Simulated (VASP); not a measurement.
# Al2HCl (Amm2) in VASP: reference runs

Aim: a first look at Al2HCl with PBE, on the cell as given.

Everything below comes from runs of VASP 6.6.1. Logs are shortened: lines on timing, memory, paths and dates and some standing lists are left out, and cuts for length are marked.

## 1. Starting point

Symmetry: Amm2, No. 38, orthorhombic system. The conventional cell has a = 4.161 Å, b = 3.704 Å, c = 10.010 Å, α = 90.00°, β = 90.00°, γ = 90.00°. Al (site symmetry mm2) is surrounded by 3 Cl at 2.82 to 2.86 Å and 4 H at 2.85 Å. Al (site symmetry mm2) is surrounded by 3 H at 2.80 to 2.88 Å and 4 Cl at 2.86 Å. H (site symmetry mm2) has 2 Cl at 2.60 Å and 7 Al at 2.80 to 2.88 Å as nearest neighbours. Cl (site symmetry mm2) has 2 H at 2.60 Å and 7 Al at 2.82 to 2.86 Å as nearest neighbours.

The cell was built by a generator and needn't be a form met in nature.

## 2. Single point, PBE

The input, INCAR:

```
  PREC = Accurate
  ENCUT = 520
  EDIFF = 1E-7
  ISMEAR = -1
  SIGMA = 0.05
  LREAL = False
  LASPH = True
  NELM = 100
  ALGO = Normal
  ISIF = 2
  LWAVE = False
  LCHARG = False
  GGA = PE
  NBANDS = 15
```

The input, KPOINTS:

```
Automatic mesh
0
Gamma
  7 8 8
```

The input, POSCAR:

```
Al2HCl
1.0
    4.1614431300      0.0000000000      0.0000000000
    0.0000000000      1.8519055600      5.0051054800
    0.0000000000     -1.8519055600      5.0051054800
Al H Cl
2 1 1
Direct
    0.0000000000      0.1402642700      0.1402642700
    0.5000000000      0.8588764100      0.8588764100
    0.5000000000      0.5787154400      0.5787154400
    0.0000000000      0.4221438800      0.4221438800
```

Potentials or basis: VASP PAW PBE potentials, release 64 (Al, H, Cl).

Command:

```console
$ cat potpaw_PBE.64/Al/POTCAR potpaw_PBE.64/H/POTCAR potpaw_PBE.64/Cl/POTCAR > POTCAR
$ mpirun -np 1 vasp_std > vasp.out
```

OUTCAR:

```text
PREC = Accurate
   ENCUT = 520
   EDIFF = 1E-7
   ISMEAR = -1
   LREAL = False
   LASPH = True
   NELM = 100
   ISIF = 2
   GGA = PE

 ion  position               nearest neighbor table
   1  0.000  0.140  0.140-   4 2.82   4 2.86   4 2.86
   2  0.500  0.859  0.859-   4 2.86   4 2.86   4 2.86   4 2.86
   3  0.500  0.579  0.579-
   4  0.000  0.422  0.422-   1 2.82   2 2.86   2 2.86   2 2.86   2 2.86   1 2.86   1 2.86

  LATTYP: Found a base centered orthorhombic cell.
 ALAT       =     3.7038111200
 B/A-ratio  =     2.7026785750
 C/A-ratio  =     1.1235570592

  Lattice vectors:

 A1 = (   0.0000000000,   1.8519055600,  -5.0051054800)
 A2 = (   0.0000000000,   1.8519055600,   5.0051054800)
 A3 = (   4.1614431300,   0.0000000000,   0.0000000000)

Analysis of symmetry for initial positions (statically):
=====================================================================
 Subroutine PRICEL returns:
 Original cell was already a primitive cell.

 Routine SETGRP: Setting up the symmetry group for a
 base centered orthorhombic supercell.

 Subroutine GETGRP returns: Found  4 space group operations
 (whereof  4 operations were pure point group operations)
 out of a pool of  8 trial point group operations.

The static configuration has the point symmetry C_2v.

Analysis of symmetry for dynamics (positions and initial velocities):
=====================================================================
 Subroutine PRICEL returns:
 Original cell was already a primitive cell.

 Routine SETGRP: Setting up the symmetry group for a
 base centered orthorhombic supercell.

 Subroutine GETGRP returns: Found  4 space group operations
 (whereof  4 operations were pure point group operations)
 out of a pool of  8 trial point group operations.

The dynamic configuration has the point symmetry C_2v.

 Subroutine INISYM returns: Found  4 space group operations
 (whereof  4 operations are pure point group operations),
 and found     1 'primitive' translations

----------------------------------------------------------------------------------------

                                     Primitive cell

  volume of cell :      77.1447

  direct lattice vectors                    reciprocal lattice vectors
     4.161443130  0.000000000  0.000000000     0.240301253  0.000000000  0.000000000
     0.000000000  1.851905560  5.005105480     0.000000000  0.269992170  0.099897995
     0.000000000 -1.851905560  5.005105480     0.000000000 -0.269992170  0.099897995

  length of vectors
     4.161443130  5.336725126  5.336725126     0.240301253  0.287880845  0.287880845

  position of ions in fractional coordinates (direct lattice)
     0.000000000  0.140264270  0.140264270
     0.500000000  0.858876410  0.858876410
     0.500000000  0.578715440  0.578715440
     0.000000000  0.422143880  0.422143880

  ion indices of the primitive-cell ions
   primitive index   ion index
                 1           1
                 2           2
                 3           3
                 4           4

----------------------------------------------------------------------------------------

 KPOINTS: Automatic mesh

Automatic generation of k-mesh.
 Grid dimensions read from file:
 generate k-points for:    7    8    8

 Generating k-lattice:

  Cartesian coordinates                     Fractional coordinates (reciprocal lattice)
     0.034328750  0.000000000  0.000000000     0.142857143  0.000000000  0.000000000
     0.000000000  0.033749021  0.012487249     0.000000000  0.125000000  0.000000000
     0.000000000 -0.033749021  0.012487249     0.000000000  0.000000000  0.125000000

  Length of vectors
     0.034328750  0.035985106  0.035985106

  Shift w.r.t. Gamma in fractional coordinates (k-lattice)
     0.000000000  0.000000000  0.000000000

 Subroutine IBZKPT returns following result:
 ===========================================

 Found     84 irreducible k-points:

 Following reciprocal coordinates:
            Coordinates               Weight
  0.000000  0.000000  0.000000      1.000000
  0.142857  0.000000  0.000000      2.000000
  0.285714  0.000000  0.000000      2.000000
  0.428571  0.000000  0.000000      2.000000
  0.000000  0.125000  0.000000      4.000000
  0.142857  0.125000  0.000000      8.000000
[... 16 lines left out ...]
  0.285714  0.125000  0.125000      4.000000
  0.428571  0.125000  0.125000      4.000000
 [... further k-points ...]
   k-points           NKPTS =     84   k-points in BZ     NKDIM =     84   number of bands    NBANDS=     15
   number of dos      NEDOS =    301   number of ions     NIONS =      4
   total plane-waves  NPLWV =  51200
   dimension x,y,z NGX =    32 NGY =   40 NGZ =   40
   dimension x,y,z NGXF=    64 NGYF=   80 NGZF=   80
   ions per type =               2   1   1
   NGX,Y,Z   is equivalent  to a cutoff of  12.78, 12.46, 12.46 a.u.
   NGXF,Y,Z  is equivalent  to a cutoff of  25.57, 24.92, 24.92 a.u.
 SYSTEM =  unknown system
   PREC   = accura    normal or accurate (medium, high low for compatibility)
   ISTART =      0    job   : 0-new  1-cont  2-samecut
   ICHARG =      2    charge: 1-file 2-atom 10-const
   ISPIN  =      1    spin polarized calculation?
   LNONCOLLINEAR =      F non collinear calculations
   LSORBIT =      F    spin-orbit coupling
   LASPH  =      T    aspherical Exc in radial PAW
   ENCUT  =  520.0 eV  38.22 Ry    6.18 a.u.   7.74  9.92  9.92*2*pi/ulx,y,z
   NELM   =    100;   NELMIN=  2; NELMDL= -5     # of ELM steps
   EDIFF  = 0.1E-06   stopping-criterion for ELM
   LREAL  =      F    real-space projection
   EDIFFG = 0.1E-05   stopping-criterion for IOM
   NSW    =      0    number of steps for IOM
   IBRION =     -1    ionic relax: 0-MD 1-quasi-New 2-CG
   NFREE  =      0    steps in history (QN), initial steepest desc. (CG)
   ISIF   =      2    stress and relaxation
   ISYM   =      2    0-nonsym 1-usesym 2-fastsym
   POTIM  = 0.5000    time-step for ionic-motion
   TEBEG  =    0.0;   TEEND  =   0.0 temperature during run
   PSTRESS=    0.0 pullay stress
   NELECT =      14.0000    total number of electrons
   NUPDOWN=      -1.0000    fix difference up-down
   EMIN   =  10.00;   EMAX   =-10.00  energy-range for DOS
   EFERMI =   0.00;   METHOD = LEGACY
   ISMEAR =    -1;   SIGMA  =   0.05  broadening in eV -4-tet -1-fermi 0-gaus
   EFERMI_NEDOS =   21; number of points for ismear=-14 and -15
   IALGO  =     38    algorithm
   IMIX   =      4    mixing-type and parameters
     AMIX     =   0.40;   BMIX     =  1.00
     AMIX_MAG =   1.60;   BMIX_MAG =  1.00
  volume/ion in A,a.u.               =      19.29       130.15
  Fermi-wavevector in a.u.,A,eV,Ry     =   0.926863  1.751517 11.688423  0.859075
  Thomas-Fermi vector in A             =   2.052871
   LORBIT       =      0    0 simple, 1 ext, 2 COOP (PROOUT), +10 PAW based schemes
   GGA     = PE    functional components
   LHFCALC =     F    Hartree Fock is set to
   AEXX    =    0.0000 exact exchange contribution
   IVDW    =     0    specifies the selected vdW correction
   LEPSILON=     F    determine dielectric tensor
   LRPA    =     F    only Hartree local field effects (RPA)
 non-spin polarized calculation
  energy-cutoff  :      520.00
  volume of cell :       77.14
 maximum number of plane-waves:      2091
 NGX is ok and might be reduce to    32
   NGX = 15   NGY = 19   NGZ = 19

 number of electron      13.9999999 magnetization

 Free energy of the ion-electron system (eV)
  ---------------------------------------------------
  ext. energy  EPLUGINS =         0.00000000
  ---------------------------------------------------
  free energy    TOTEN  =       -10.41914341 eV

  energy without entropy =      -10.41184713  energy(sigma->0) =      -10.41549527

 E-fermi :   4.1618     XC(G=0):  -8.8728

 val. band max:        4.1589720357   @ k =   0.2857  -0.2500   0.1250
 cond. band min:       4.1763914723   @ k =   0.0000  -0.2500   0.1250
 fundamental gap:      0.0174194366
 Fermi energy:         4.1618496836

 k-point     1 :       0.0000    0.0000    0.0000
  band No.  band energies     occupation
      1     -12.7957      2.00000
      2      -2.0621      2.00000
      3      -1.9630      2.00000
      4      -1.0697      2.00000
      5      -0.5048      2.00000
      6       2.1204      2.00000
      7       4.3784      0.02597
      8       5.3097      0.00000
      9       6.7112      0.00000
     10       7.3896      0.00000
     11       8.5855      0.00000
     12       9.3613      0.00000
     13      10.0826      0.00000
     14      10.3759      0.00000
     15      11.5983      0.00000

 k-point     2 :       0.1429    0.0000    0.0000
  band No.  band energies     occupation
      1     -12.7709      2.00000
      2      -2.4263      2.00000
      3      -1.9033      2.00000
      4      -0.8909      2.00000
      5      -0.4750      2.00000
      6       2.5124      2.00000
      7       3.9783      1.95038
      8       4.9949      0.00000
      9       6.8741      0.00000
     10       7.5006      0.00000
     11       8.3918      0.00000
     12       9.3791      0.00000
     13       9.7222      0.00000
     14      10.1784      0.00000
     15      11.8833      0.00000

 k-point     3 :       0.2857    0.0000    0.0000
  band No.  band energies     occupation
      1     -12.7138      2.00000
      2      -3.0609      2.00000
      3      -1.7273      2.00000
      4      -0.4686      2.00000
      5      -0.4061      2.00000
      6       2.6457      2.00000
      7       3.4621      2.00000
      8       4.7331      0.00002
      9       7.3558      0.00000
     10       7.7837      0.00000
     11       7.8589      0.00000
     12       8.8310      0.00000
     13       9.0323      0.00000
     14      10.4800      0.00000
     15      12.7313      0.00000
[... 343 lines left out ...]
 k-point    23 :       0.2857    0.1250    0.1250
  band No.  band energies     occupation
      1     -12.7092      2.00000
      2      -3.0392      2.00000
      3      -2.0399      2.00000
      4      -0.4126      2.00000
      5      -0.0573      2.00000
      6       2.4449      2.00000
      7       3.2936      2.00000
      8       5.1564      0.00000
      9       7.2606      0.00000
     10       7.8456      0.00000
     11       7.9346      0.00000
     12       8.8482      0.00000
     13       9.1336      0.00000
     14      10.5798      0.00000
     15      12.5933      0.00000

 k-point    24 :       0.4286    0.1250    0.1250
  band No.  band energies     occupation
      1     -12.6624      2.00000
      2      -3.4249      2.00000
      3      -1.8654      2.00000
      4      -0.3544      2.00000
      5       0.4647      2.00000
      6       1.5121      2.00000
      7       3.4673      2.00000
      8       5.5896      0.00000
      9       6.6227      0.00000
     10       7.9428      0.00000
     11       8.1224      0.00000
     12       8.5270      0.00000
     13       8.8826      0.00000
     14      11.6858      0.00000
     15      12.0101      0.00000

 [... further k-points ...]
[... 5 lines left out ...]
  --------------------------------------------------------------------------------------
  -------------------------------------------------------------------------------------
  Total        0.6569470     -1.6949485      0.6698030      0.0000000      0.0000000      0.0000000
  in kB       13.6437846    -35.2014902     13.9107849      0.0000000      0.0000000      0.0000000
  external PRESSURE =      -2.5489735 kB  Pullay stress =       0.0000000 kB

 VOLUME and BASIS-vectors are now :
 -----------------------------------------------------------------------------
  energy-cutoff  :      520.00
  volume of cell :       77.14
      direct lattice vectors                 reciprocal lattice vectors
     4.161443130  0.000000000  0.000000000     0.240301253  0.000000000  0.000000000
     0.000000000  1.851905560  5.005105480     0.000000000  0.269992170  0.099897995
     0.000000000 -1.851905560  5.005105480     0.000000000 -0.269992170  0.099897995

 POSITION                                       TOTAL-FORCE (eV/Angst)
 -----------------------------------------------------------------------------------
      0.00000      0.00000      1.40407         0.000000      0.000000     -0.212466
      2.08072      0.00000      8.59753         0.000000      0.000000      0.001807
      2.08072      0.00000      5.79306         0.000000      0.000000      0.529393
      0.00000      0.00000      4.22575         0.000000      0.000000     -0.318734
 -----------------------------------------------------------------------------------
    total drift:                                0.000000      0.000000      0.000078

  FREE ENERGIE OF THE ION-ELECTRON SYSTEM (eV)
  ---------------------------------------------------
  free  energy   TOTEN  =       -10.4191434063 eV

  energy  without entropy=      -10.4118471298  energy(sigma->0) =      -10.41549527
```

It took 68 s on 1 thread of Intel Xeon Platinum 8375C at 2.90GHz (Ice Lake), shared host; peak memory 0.26 GiB.

What came out:

| Quantity | Value |
| --- | --- |
| Free energy | -10.4191 eV |
| Pressure | -0.3 GPa |
| Largest force | 0.529 eV/Å |
| Band gap on the k mesh | none (metal or under the smearing width) |

Forces in eV/Å, atoms in the order of the input:
```
Al   0.000  0.000 -0.212
Al   0.000  0.000  0.002
H    0.000  0.000  0.529
Cl   0.000  0.000 -0.319
```
